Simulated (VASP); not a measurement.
VASP runs on Cs2CaBr4 (space group I4/mmm) share one base input (LDA (Ceperley-Alder, Perdew-Zunger), plane waves, VASP's LDA PAW potentials (set 64)) and change the settings named in each case.

**KPOINTS**
```
Automatic mesh
0
Gamma
3 3 3
0 0 0
```

POSCAR:
```
Cs2CaBr4
1
   -2.8394600000     2.8394600000     9.0607500000
    2.8394600000    -2.8394600000     9.0607500000
    2.8394600000     2.8394600000    -9.0607500000
Cs Ca Br
2 1 4
Direct
  0.3578400000   0.3578400000   0.0000000000
  0.6421600000   0.6421600000   0.0000000000
  0.0000000000   0.0000000000   0.0000000000
  0.1596800000   0.1596800000   0.0000000000
  0.8403200000   0.8403200000   0.0000000000
  0.5000000000   0.0000000000   0.5000000000
  0.0000000000   0.5000000000   0.5000000000
```

### INCAR
```
ALGO  =  Normal
EDIFF  =  1E-6
ENCUT  =  300
ISIF  =  2
ISMEAR  =  0
LASPH  =  .True.
LCHARG  =  .False.
LMAXMIX  =  4
LREAL  =  .False.
LWAVE  =  .False.
NELM  =  100
PREC  =  Accurate
SIGMA  =  0.01
SYSTEM  =  Cs2CaBr4
```

POTCAR, in this order: Cs_sv Ca_sv Br (LDA.64 set). Program: vasp_std.

### Question
The input is changed, and against the base run the pressure rises by 0.01 GPa; the largest force falls by 0.002 eV/Å; the band gap falls by 0.10 eV. Which change was made?
A) GGA_COMPAT = .FALSE., LNONCOLLINEAR = .TRUE., LSORBIT = .TRUE., MAGMOM = 0.0 0.0 0.0 0.0 0.0 0.0 0.0 0.0 0.0 0.0 0.0 0.0 0.0 0.0 0.0 0.0 0.0 0.0 0.0 0.0 0.0, program vasp_ncl
B) KPOINTS 7×7×7 Γ-centred mesh
C) GGA = PS, POTCAR Cs_sv Ca_sv Br (PBE.64 set)

### Answer
A, GGA_COMPAT = .FALSE., LNONCOLLINEAR = .TRUE., LSORBIT = .TRUE., MAGMOM = 0.0 0.0 0.0 0.0 0.0 0.0 0.0 0.0 0.0 0.0 0.0 0.0 0.0 0.0 0.0 0.0 0.0 0.0 0.0 0.0 0.0, program vasp_ncl

At this cut-off the stress carries a Pulay error, which pulls relaxed volumes low. Unless said otherwise, spin-orbit coupling is left out, though it shifts the bands of the heavy elements here.

The structure comes from a computed database's Cs2CaBr4 entry (I4/mmm); how it stands against other phases isn't given here. The cell was not relaxed at this level.
